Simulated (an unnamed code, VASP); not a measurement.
**One calculation of SiSeS, two programs**

INCAR

```
SYSTEM = SiSeS
PREC     = Accurate       ! precision mode
ENCUT    = 520            ! plane-wave cutoff, eV
EDIFF    = 1E-6           ! SCF threshold, eV
ISMEAR   = 0              ! smearing method
SIGMA    = 0.01           ! smearing width, eV
LREAL    = .FALSE.        ! projectors in reciprocal space
LASPH    = .TRUE.         ! aspherical terms in the spheres
NELM     = 80             ! most SCF steps
ALGO     = Normal         ! electronic algorithm
ISIF     = 2              ! what is computed and relaxed
LWAVE    = .FALSE.        ! write WAVECAR
LCHARG   = .FALSE.        ! write CHGCAR
LDIPOL   = .TRUE.       
IDIPOL   = 3            
DIPOL    = 0.5 0.5 0.309
NBANDS   = 15             ! bands
```

Contents of KPOINTS:

```
regular mesh
0
G
  6 6 1
  0 0 0
```

POSCAR

```
SiSeS
1.0
    3.3923958128      0.0000000000      0.0000000000
   -1.6961979064      2.9379009536      0.0000000000
    0.0000000000      0.0000000000     29.1716634352
Si S Se
1 1 1
Direct
    0.0000000000      0.0000000000      0.3102008458
    0.3333333333      0.6666666667      0.3544682641
    0.6666666667      0.3333333333      0.2608866117
```

Input for the unnamed code:

```yaml
crystal:
  lattice:
    - [3.3923958128, 0.0, 0.0]
    - [-1.6961979064, 2.9379009536, 0.0]
    - [0.0, 0.0, 29.1716634352]
  atoms:
    - { symbol: Si, position: [0.0, 0.0, 0.3102008458] }
    - { symbol: S, position: [0.3333333333, 0.6666666667, 0.3544682641] }
    - { symbol: Se, position: [0.6666666667, 0.3333333333, 0.2608866117] }
  periodic: [true, true, false]
kpoints:
  mp_grid: { grid: [6, 6, 1] }
hamiltonian:
  xc: lda
scf:
  occupations: { method: fixed }
output:
  optics:
    e_range: [0.5, 10]
    de: 0.1
    sigma: 0.03
    scissors: 0.3
    scheme: fermi_dirac
    bands: auto
```

Alike in both runs: task single point; functional LDA; k mesh 6 × 6 × 1; no spin polarisation.

|  | VASP | unnamed code |
| --- | --- | --- |
| version | VASP 6.6.1 | unnamed code |
| potentials or method | VASP PAW LDA potentials, release 64 (Si, S, Se) | plane waves, PAW |
| plane-wave cutoff (eV) | 520 | 420 |
| occupations | gaussian, width 0.01 eV | fixed |
| valence electrons in the cell | 16 | 26 |

```csv
,VASP,unnamed code,unnamed code less VASP
gap on the k mesh at the Fermi level (eV),0.67,0.67,-0.001
```

The two sets of potentials don't hold the same shells in valence.

Time and hardware:

- unnamed code: 29 s of wall time on 2 threads of an AMD EPYC 7R13 (Zen 3), started by `dft run input.yaml --threads 2 --pin off --max-ram 20275MiB --backend cpu --events-out ev --progress --plain --runs-dir out`.

Each time is that of a single run on a host shared with other jobs, which can slow it. A time includes anything else that the run computed. The unnamed code was a development build. These times show the scale of the cost.
